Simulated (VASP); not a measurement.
Level of theory: PBE GGA, VASP's PBE PAW potentials (set 64) (plane waves; VASP).

The input files of a VASP run:

File KPOINTS:
```
Automatic mesh
0
Gamma
5 4 1
0 0 0
```

File POSCAR:
```
CsBr(110) slab
30.8691880
  0.1422063001   0.0000000000   0.0000000000
  0.0000000000   0.2011100722   0.0000000000
  0.0000000000   0.0000000000   1.0000000061
Cs Br
5 5
Direct
  1.0000000000   0.5000000000   0.2998320168
  1.0000000000   0.0000000000   0.3989319411
  1.0000000000   0.5000000000   0.5000000000
  1.0000000000   0.0000000000   0.6010680589
  0.0000000000   0.5000000000   0.7001679832
  0.5000000000   1.0000000000   0.2989790195
  0.5000000000   0.5000000000   0.3986907221
  0.5000000000   0.0000000000   0.5000000000
  0.5000000000   0.5000000000   0.6013092779
  0.5000000000   0.0000000000   0.7010209805
```

INCAR:
```
SYSTEM  =  CsBr(110) slab
PREC  =  Normal; ENCUT  =  400; LREAL  =  .FALSE.
LASPH  =  .TRUE.
EDIFF  =  1E-6; NELM  =  100; NELMIN  =  4
ALGO  =  Normal; LMAXMIX  =  4
ISMEAR  =  0; SIGMA  =  0.05
GGA  =  PE
LWAVE  =  .FALSE.; LCHARG  =  .FALSE.; LORBIT  =  11
LVHAR  =  .TRUE.
DIPOL  =  0.5 0.5 0.5
LDIPOL  =  .TRUE.; IDIPOL  =  3
```

POTCAR, in this order: Cs_sv Br (PBE.64 set). Program: vasp_std. Read from the step before: WAVECAR.

What VASP printed:

File OSZICAR:
```
       N       E                     dE             d eps       ncg     rms          rms(c)
DAV:   1    -0.296915085771E+02   -0.29692E+02   -0.19616E-05   928   0.192E-02    0.329E-03
DAV:   2    -0.296915085982E+02   -0.21133E-07   -0.58364E-06   912   0.797E-03    0.199E-03
DAV:   3    -0.296915083261E+02    0.27209E-06   -0.31614E-07   632   0.291E-03    0.132E-03
DAV:   4    -0.296915079830E+02    0.34316E-06   -0.75731E-07   648   0.541E-03
   1 F= -.29691508E+02 E0= -.29691508E+02  d E =-.321816E-18
```

**OUTCAR**
```
------------------------ aborting loop because EDIFF is reached ----------------------------------------
  FORCE on cell =-STRESS in cart. coord.  units (eV):
  Direction    XX          YY          ZZ          XY          YZ          ZX
  --------------------------------------------------------------------------------------
  Total        0.4147310     -2.3412151     -0.3030981     -0.0000000      0.0000000      0.0000000
  in kB        0.7898576     -4.4588578     -0.5772521     -0.0000000      0.0000000      0.0000000
  external PRESSURE =      -1.4154174 kB  Pullay stress =       0.0000000 kB
  volume of cell :      841.26
      direct lattice vectors                 reciprocal lattice vectors
     4.389793013  0.000000000  0.000000000     0.227801174  0.000000000  0.000000000
     0.000000000  6.208104628  0.000000000     0.000000000  0.161079759  0.000000000
     0.000000000  0.000000000 30.869188189     0.000000000  0.000000000  0.032394762
 POSITION                                       TOTAL-FORCE (eV/Angst)
 -----------------------------------------------------------------------------------
      0.00000      3.10405      9.25557         0.000000     -0.000000      0.016180
      0.00000      0.00000     12.31471         0.000000     -0.000000     -0.023725
      0.00000      3.10405     15.43459         0.000000     -0.000000      0.000000
      0.00000      0.00000     18.55448         0.000000     -0.000000      0.023725
      0.00000      3.10405     21.61362         0.000000     -0.000000     -0.016180
      2.19490      0.00000      9.22924         0.000000     -0.000000      0.015714
      2.19490      3.10405     12.30726         0.000000      0.000000     -0.003642
      2.19490      0.00000     15.43459         0.000000     -0.000000      0.000000
      2.19490      3.10405     18.56193         0.000000      0.000000      0.003642
      2.19490      0.00000     21.63995         0.000000     -0.000000     -0.015714
 -----------------------------------------------------------------------------------
    total drift:                                0.000000      0.000000      0.000000
  FREE ENERGIE OF THE ION-ELECTRON SYSTEM (eV)
  ---------------------------------------------------
  free  energy   TOTEN  =       -29.6915079830 eV

  energy  without entropy=      -29.6915079830  energy(sigma->0) =      -29.69150798

 total charge

# of ion       s       p       d       tot
------------------------------------------
    1        1.841   4.706   0.023   6.570
    2        1.842   4.707   0.026   6.576
    3        1.842   4.708   0.025   6.575
    4        1.842   4.707   0.026   6.576
    5        1.841   4.706   0.023   6.570
    6        1.601   3.267   0.001   4.868
    7        1.601   3.276   0.001   4.879
    8        1.601   3.275   0.001   4.878
    9        1.601   3.276   0.001   4.879
   10        1.601   3.267   0.001   4.868
--------------------------------------------------
tot         17.215  39.895   0.128  57.238
```
(Selected blocks of OUTCAR.)

The cell is a thin slab with vacuum, built from CsBr (CsCl type): (110) face.
